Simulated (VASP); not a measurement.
# SiCH₂BrO₂F: constrained RPA: how the levels kept from screening move one pair's Coulomb integrals

SiCH₂BrO₂F, molecule in box, 8 atoms in the cell. PBE, constrained RPA for the effective Coulomb interaction; PAW potentials O_GW, C_GW, Si_GW, F_GW, Br_GW, H_GW (PBE set).

Room added around the molecule (Å): 8; Target states: HOMO and LUMO; Empty bands asked for: 438; Cutoff of the response function (eV): 80.

## Input

INCAR.step1:
```
ENCUT    = 490            # plane-wave cutoff, eV
PREC     = Accurate       # precision mode
ISMEAR   = -1             # smearing method
SIGMA    = 0.02           # smearing width, eV
LASPH    = True           # aspherical terms in the spheres
EDIFF    = 1E-7           # SCF threshold, eV
GGA      = PE             # functional
ALGO     = Normal         # electronic algorithm
NELM     = 150            # most SCF steps
LWAVE    = True           # write WAVECAR
LCHARG   = False          # write CHGCAR
```

INCAR.step2, as INCAR.step1 but for:
```
- NELM = 150
+ NELM = 40
+ NELMIN = 12
+ NBANDS = 456
+ LOPTICS = True
```

INCAR.step3:
```
ENCUT    = 490            # plane-wave cutoff, eV
PREC     = Accurate       # precision mode
ISMEAR   = -1             # smearing method
SIGMA    = 0.02           # smearing width, eV
LASPH    = True           # aspherical terms in the spheres
GGA      = PE             # functional
ALGO     = CRPA           # electronic algorithm
NBANDS   = 456            # bands
ENCUTGW  = 80             # cutoff of the response function
PRECFOCK = Fast         
LOCALIZED_BASIS= BLOCH        
LWAVE    = False          # write WAVECAR
LCHARG   = False          # write CHGCAR
NTARGET_STATES= 18 19         
```

INCAR.step4, as INCAR.step3 but for:
```
+ NCRPA_BANDS = 18 19
```

INCAR.step5 to INCAR.step6 change the same tag again: NCRPA_BANDS = 17 18 19 20, 16 17 18 19 20 21.

KPOINTS:
```
k-points
0
Gamma
  1 1 1
```

POSCAR:
```
SiH2CBrO2F
1.0
   11.4100000000      0.0000000000      0.0000000000
    0.0000000000     11.3100000000      0.0000000000
    0.0000000000      0.0000000000     11.2900000000
O C Si F Br H
2 1 1 1 1 2
Direct
    0.4737379500      0.3535455300      0.6457528700
    0.5578133200      0.4748099000      0.5137776800
    0.5593295400      0.3922723300      0.5989858300
    0.4313891300      0.5297966400      0.4642825500
    0.4704864100      0.6065340400      0.3542471300
    0.3519851000      0.6464544700      0.5957617400
    0.6496012300      0.3654465100      0.6193932700
    0.3503987700      0.4371618000      0.4250265800
```

Commands (each step's output is kept before the next begins):
```
cat potpaw_PBE.64/O_GW/POTCAR potpaw_PBE.64/C_GW/POTCAR potpaw_PBE.64/Si_GW/POTCAR potpaw_PBE.64/F_GW/POTCAR potpaw_PBE.64/Br_GW/POTCAR potpaw_PBE.64/H_GW/POTCAR > POTCAR
cp INCAR.step1 INCAR
mpirun -np 4 vasp_std > vasp.out
cp INCAR.step2 INCAR
mpirun -np 4 vasp_std > vasp.out
cp INCAR.step3 INCAR
mpirun -np 4 vasp_std > vasp.out
rm WFULL*.tmp
cp INCAR.step4 INCAR
mpirun -np 4 vasp_std > vasp.out
rm WFULL*.tmp
cp INCAR.step5 INCAR
mpirun -np 4 vasp_std > vasp.out
rm WFULL*.tmp
cp INCAR.step6 INCAR
mpirun -np 4 vasp_std > vasp.out
```

## Result

- Smallest screened Coulomb mean in the table (eV): 8.10
- Largest (eV): 8.14

The same integrals with different levels kept from screening:

| Transitions left out of the screening | Number of target states | Screened Coulomb mean (eV) | Screened exchange between states (eV) | Bare exchange between states (eV) |
|---|---|---|---|---|
| nothing | 2 | 8.10 | 0.24 | 0.27 |
| HOMO and LUMO (bands 18 to 19) | 2 | 8.10 | 0.25 | 0.27 |
| HOMO-1 to LUMO+1 (bands 17 to 20) | 2 | 8.12 | 0.25 | 0.27 |
| HOMO-2 to LUMO+2 (bands 16 to 21) | 2 | 8.14 | 0.25 | 0.27 |

Target levels:

| Band | Energy (eV) | Occupation |
|---|---|---|
| 18 | -6.79 | 1.00 |
| 19 | -1.57 | 0.00 |

VASP 6.6.1 took 403 s on 4 cores (AMD EPYC 7R43 (Zen 3)), a shared host.
